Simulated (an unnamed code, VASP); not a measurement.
# Cross-check of LiCaI3 between VASP and the unnamed code, part 2 of 2

Aim: how closely do two programs agree when they are given the same cell, functional and k mesh? The cell is invented: As first built, before any earlier steps moved the atoms or strained the cell (in the runner's words): I for F, Ca for Ba in the BaLiF3 structure of space group Pm-3m. It may not be a known or stable phase. The cell is taken from a series of runs on this material, whose earlier steps may have relaxed, scaled, displaced or heated it; both programs get it as it stands.

VASP 6.6.1 and the unnamed code.

So far: Starting point; the unnamed code: relaxation of cell and atoms, PBEsol.

**3. VASP: relaxation of cell and atoms, PBEsol**

Level of this step: VASP Kohn-Sham DFT of a periodic cell, PBEsol, VASP PAW PBE potentials, recommended; plane waves and PAW (Ca_sv, Li_sv, I); invented cell (VASP).

The same cell, functional, mesh and smearing now go to VASP, with its own data sets.

Lines of VASP's logs that name or quote its potential files are left out.

INCAR

```
SYSTEM = LiCaI3
  ALGO = Normal
  EDIFF = 1E-7
  EDIFFG = -0.02
  ENCUT = 600
  GGA = PS
  IBRION = 2
  ISIF = 3
  ISMEAR = 0
  LASPH = .True.
  LCHARG = .False.
  LREAL = .False.
  LWAVE = .False.
  NELM = 60
  NSW = 80
  PREC = Accurate
  SIGMA = 0.03
```

POSCAR

```
LiCaI3
1.0
    4.6614219551      0.0000000000      0.0000000000
    0.0000000000      4.6614219551      0.0000000000
    0.0000000000      0.0000000000      4.6614219551
Ca Li I
1 1 3
Direct
    0.0000000000      0.0000000000      0.0000000000
    0.5000000000      0.5000000000      0.5000000000
    0.0000000000      0.5000000000      0.5000000000
    0.5000000000      0.5000000000      0.0000000000
    0.5000000000      0.0000000000      0.5000000000
```

KPOINTS

```
k-points
0
Gamma
  6 6 6
  0 0 0
```

The projector-augmented-wave data sets are Ca_sv, Li_sv and I (PBE family, release 64).

Started as:

```console
mpirun -np 1 vasp_std > vasp.out
```

Numbers of over 12 decimals in the logs are rounded to 6 here.

Output:

```text
[banner, memory and clock lines left out]
POSCAR found type information on POSCAR CaLiI
 POSCAR found :  3 types and       5 ions
|                                                                             |
|                                                                             |
|     You enforced a specific xc type in the INCAR file but a different       |
|     [... a line on the potential file left out ...]
|     I HOPE YOU KNOW WHAT YOU ARE DOING!                                     |
|                                                                             |

 LDA part: xc-table for (Slater+PW92), standard interpolation
 POSCAR, INCAR and KPOINTS ok, starting setup
 FFT: planning ... GRIDC
 FFT: planning ... GRID_SOFT
 FFT: planning ... GRID
 WAVECAR not read
 entering main loop
N       E                     dE             d eps       ncg     rms          rms(c)
DAV:   1     0.282722925663E+03    0.28272E+03   -0.16685E+04   840   0.170E+03
DAV:   2     0.136270716458E+02   -0.26910E+03   -0.26278E+03  1081   0.363E+02
DAV:   3    -0.925466904612E+01   -0.22882E+02   -0.22607E+02  1296   0.839E+01
DAV:   4    -0.110773470348E+02   -0.18227E+01   -0.18148E+01  1417   0.201E+01
DAV:   5    -0.111310186924E+02   -0.53672E-01   -0.53656E-01  1130   0.340E+00    0.132E+01
DAV:   6    -0.108038212574E+02    0.32720E+00   -0.50206E-01  1016   0.375E+00    0.811E+00
DAV:   7    -0.107195485636E+02    0.84273E-01   -0.71149E-01  1086   0.447E+00    0.915E-01
DAV:   8    -0.107176548984E+02    0.18937E-02   -0.10880E-01   995   0.173E+00    0.375E-01
DAV:   9    -0.107175755136E+02    0.79385E-04   -0.52674E-03  1170   0.420E-01    0.233E-01
DAV:  10    -0.107175705957E+02    0.49179E-05   -0.74805E-04  1244   0.145E-01    0.117E-01
DAV:  11    -0.107175794345E+02   -0.88388E-05   -0.16573E-04   995   0.836E-02    0.368E-02
DAV:  12    -0.107175659084E+02    0.13526E-04   -0.49889E-05  1077   0.455E-02    0.219E-02
DAV:  13    -0.107175660125E+02   -0.10410E-06   -0.14649E-06  1228   0.802E-03    0.173E-02
DAV:  14    -0.107175658125E+02    0.20009E-06   -0.10807E-07   693   0.237E-03    0.154E-02
DAV:  15    -0.107175655063E+02    0.30616E-06   -0.74429E-07  1196   0.622E-03    0.120E-02
DAV:  16    -0.107175654421E+02    0.64148E-07   -0.48005E-08   605   0.174E-03
   1 F= -.10717565E+02 E0= -.10717458E+02  d E =-.107176E+02
[...]
2 F= -.14585016E+02 E0= -.14585016E+02  d E =-.386745E+01
[...]
3 F= -.14656479E+02 E0= -.14656479E+02  d E =-.393891E+01
       N       E                     dE             d eps       ncg     rms          rms(c)
DAV:   1    -0.147401954361E+02   -0.83716E-01   -0.19548E+00  1000   0.873E+00    0.152E+00
DAV:   2    -0.146814593780E+02    0.58736E-01   -0.15184E-01  1100   0.235E+00    0.833E-01
DAV:   3    -0.146616073486E+02    0.19852E-01   -0.61069E-02  1254   0.136E+00    0.331E-01
DAV:   4    -0.146616421916E+02   -0.34843E-04   -0.35512E-03  1364   0.259E-01    0.330E-01
DAV:   5    -0.146618032659E+02   -0.16107E-03   -0.79321E-04  1465   0.125E-01    0.198E-02
DAV:   6    -0.146618057489E+02   -0.24830E-05   -0.35249E-05  1042   0.377E-02    0.110E-02
DAV:   7    -0.146618055519E+02    0.19699E-06   -0.41003E-06  1625   0.110E-02    0.496E-03
DAV:   8    -0.146618052894E+02    0.26247E-06   -0.29720E-07   943   0.382E-03    0.198E-03
DAV:   9    -0.146618050728E+02    0.21662E-06   -0.78019E-08   670   0.201E-03    0.642E-04
DAV:  10    -0.146618051118E+02   -0.38955E-07   -0.16668E-08   590   0.906E-04
   4 F= -.14661805E+02 E0= -.14661805E+02  d E =-.394424E+01
[... lines that VASP prints between these steps are left out, but for these:]
 ZBRENT: interpolating
 reached required accuracy - stopping structural energy minimisation
```

OUTCAR, selected parts (step 3):

```text
 ion  position               nearest neighbor table
   1  0.000  0.000  0.000-   3 3.30   4 3.30   5 3.30   3 3.30   5 3.30   3 3.30   4 3.30   3 3.30
                             4 3.30   5 3.30   5 3.30   4 3.30
   2  0.500  0.500  0.500-   3 2.33   4 2.33   5 2.33   4 2.33   5 2.33   3 2.33
   3  0.000  0.500  0.500-   2 2.33   2 2.33   4 3.30   5 3.30   1 3.30   4 3.30   1 3.30   5 3.30
                             1 3.30   1 3.30   4 3.30   5 3.30   4 3.30   5 3.30
   4  0.500  0.500  0.000-   2 2.33   2 2.33   3 3.30   5 3.30   1 3.30   3 3.30   5 3.30   1 3.30
                             5 3.30   5 3.30   1 3.30   3 3.30   3 3.30   1 3.30
   5  0.500  0.000  0.500-   2 2.33   2 2.33   3 3.30   4 3.30   1 3.30   4 3.30   1 3.30   3 3.30
                             4 3.30   4 3.30   1 3.30   3 3.30   1 3.30   3 3.30

----------------------------------------------------------------------------------------

  volume of cell :     101.2874

  direct lattice vectors                    reciprocal lattice vectors
     4.661421955  0.000000000  0.000000000     0.214526814  0.000000000  0.000000000
     0.000000000  4.661421955  0.000000000     0.000000000  0.214526814  0.000000000
     0.000000000  0.000000000  4.661421955     0.000000000  0.000000000  0.214526814

 Following reciprocal coordinates:
            Coordinates               Weight
  0.000000  0.000000  0.000000      1.000000
  0.166667  0.000000  0.000000      6.000000
  0.333333  0.000000  0.000000      6.000000
  0.500000  0.000000  0.000000      3.000000
  0.166667  0.166667  0.000000     12.000000
  0.333333  0.166667  0.000000     24.000000
  0.500000  0.166667  0.000000     12.000000
  0.333333  0.333333  0.000000     12.000000
  0.500000  0.333333  0.000000     12.000000
[...]
11       0.3045      2.00000
     12       1.5286      2.00000
     13       1.5286      2.00000
     14       1.6762      2.00000
     15       2.4382      2.00000
     16       2.9663      2.00000
     17       2.9663      2.00000
     18       5.3684      0.00000
     19       5.7315      0.00000
     20       5.7315      0.00000
     21       6.1375      0.00000

 k-point    12 :       0.3333    0.1667    0.1667
  band No.  band energies     occupation
      1     -41.0124      2.00000
      2     -39.1565      2.00000
      3     -20.1460      2.00000
      4     -20.1452      2.00000
      5     -20.1452      2.00000
      6      -8.8263      2.00000
      7      -8.2426      2.00000
      8      -8.0353      2.00000
      9      -0.3509      2.00000
     10       0.4758      2.00000
     11       0.5426      2.00000
     12       1.0570      2.00000
     13       1.1720      2.00000
     14       1.7255      2.00000
     15       2.4913      2.00000
     16       2.8007      2.00000
     17       2.8634      2.00000
     18       5.6940      0.00000
     19       5.8953      0.00000
     20       6.0185      0.00000
     21       6.3073      0.00000

 k-point    13 :       0.5000    0.1667    0.1667
  band No.  band energies     occupation
      1     -41.0124      2.00000
      2     -39.1565      2.00000
      3     -20.1463      2.00000
      4     -20.1452      2.00000
      5     -20.1452      2.00000
      6      -8.6845      2.00000
      7      -8.4047      2.00000
      8      -8.0297      2.00000
      9      -0.1621      2.00000
     10       0.2469      2.00000
     11       0.6678      2.00000
     12       0.7738      2.00000
     13       1.2346      2.00000
     14       2.0552      2.00000
     15       2.4189      2.00000
     16       2.4613      2.00000
     17       2.8033      2.00000
     18       5.8867      0.00000
     19       6.1756      0.00000
     20       6.2268      0.00000
     21       6.3177      0.00000

 k-point    14 :       0.3333    0.3333    0.1667
  band No.  band energies     occupation
      1     -41.0124      2.00000
      2     -39.1565      2.00000
      3     -20.1459      2.00000
      4     -20.1459      2.00000
      5     -20.1451      2.00000
      6      -8.6900      2.00000
      7      -8.2732      2.00000
      8      -8.1523      2.00000
      9      -0.4296      2.00000
     10       0.1746      2.00000
     11       0.6880      2.00000
     12       0.7984      2.00000
     13       1.2471      2.00000
     14       1.8626      2.00000
     15       2.6763      2.00000
     16       2.7528      2.00000
     17       3.1203      2.00000
     18       5.6713      0.00000
     19       6.0150      0.00000
     20       6.0989      0.00000
     21       6.3727      0.00000

------------------------ aborting loop because EDIFF is reached ----------------------------------------

  FORCE on cell =-STRESS in cart. coord.  units (eV):
  Direction    XX          YY          ZZ          XY          YZ          ZX
  --------------------------------------------------------------------------------------
  augment   -65.06683   -65.06683   -65.06683    -0.00000    -0.00000    -0.00000
  -------------------------------------------------------------------------------------
  Total       -0.0575476     -0.0575476     -0.0575476      0.0000000      0.0000000      0.0000000
  in kB       -0.5745614     -0.5745614     -0.5745614      0.0000000      0.0000000      0.0000000
  external PRESSURE =      -0.5745614 kB  Pullay stress =       0.0000000 kB

 VOLUME and BASIS-vectors are now :
 -----------------------------------------------------------------------------
  energy-cutoff  :      600.00
  volume of cell :      160.47
      direct lattice vectors                 reciprocal lattice vectors
     5.434178229 -0.000000000  0.000000000     0.184020464 -0.000000000 -0.000000000
     0.000000000  5.434178229  0.000000000     0.000000000  0.184020464  0.000000000
     0.000000000 -0.000000000  5.434178229    -0.000000000  0.000000000  0.184020464

 POSITION                                       TOTAL-FORCE (eV/Angst)
 -----------------------------------------------------------------------------------
      0.00000      0.00000      0.00000        -0.000000      0.000000      0.000000
      2.71709      2.71709      2.71709         0.000000      0.000000      0.000000
      0.00000      2.71709      2.71709        -0.000000     -0.000000      0.000000
      2.71709      2.71709      0.00000         0.000000     -0.000000      0.000000
      2.71709     -0.00000      2.71709        -0.000000     -0.000000      0.000000
 -----------------------------------------------------------------------------------
    total drift:                                0.000000      0.000000     -0.000000

  FREE ENERGIE OF THE ION-ELECTRON SYSTEM (eV)
  ---------------------------------------------------
  free  energy   TOTEN  =       -14.6618051118 eV

  energy  without entropy=      -14.6618051118  energy(sigma->0) =      -14.66180511

 reached required accuracy - stopping structural energy minimisation

[... 6 further parts left out ...]
```

CONTCAR:

```
LiCaI3
   1.00000000000000
     5.4341782292249716   -0.0000000000000000    0.0000000000000000
     0.0000000000000000    5.4341782292249716    0.0000000000000000
     0.0000000000000000   -0.0000000000000000    5.4341782292249716
  Ca              Li              I
     1     1     3
Direct
     0.0000000000000000    0.0000000000000000    0.0000000000000000
     0.5000000000000000    0.5000000000000000    0.5000000000000000
     0.0000000000000000    0.5000000000000000    0.5000000000000000
     0.5000000000000000    0.5000000000000000    0.0000000000000000
     0.5000000000000000    0.0000000000000000    0.5000000000000000
```

**4. Differences**

Known differences besides the potentials themselves: the data sets hold 64 valence electrons in the unnamed code (on its default PAW (the set named soft_2) files) and 34 in VASP; the cutoff is 420 eV in the unnamed code and 600 eV in VASP; the unnamed code makes its cores anew for this functional, VASP keeps those of its PBE data sets; the unnamed code adds a Pulay correction to the stress that steers its cell, VASP none. Total energies have different zeros and are not compared.

The two programs side by side:

```csv
quantity,unnamed code,VASP,difference
volume (Å³),160.48,160.47,+0.00 %
"edge a after relaxation, in the typed setting (Å)",5.434,5.434,+0.00 %
```

**5. Outcome**

| Property | Result |
| --- | --- |
| difference in volume (relaxation of cell and atoms, PBEsol) | 0.0046 % |

The difference in volume is 0.0046 % (relaxation of cell and atoms, PBEsol), within the 1.2 % picked in this series as the mark of a large difference, as far as the stopping tolerances let one tell. The data sets hold unlike numbers of valence electrons (64 in the unnamed code and 34 in VASP), so part of the differences may come from the potentials. How closely two codes agree says nothing of how well the functional describes the real material.

[Lines on the potential files, build, host, timing and source positions are cut from VASP's logs without a mark.]

[Logs are printed without paths, hosts, clocks, repeated set-up lines and the standing remarks that a program may print on its own settings, such as how far it seeks lower states.]

[Hosts, paths, dates, database ids (printed as entryN), source tags and the programs' standing remarks are cut or masked in the printed files.]

[VASP runs that did not converge can be left out without a line of their own.]
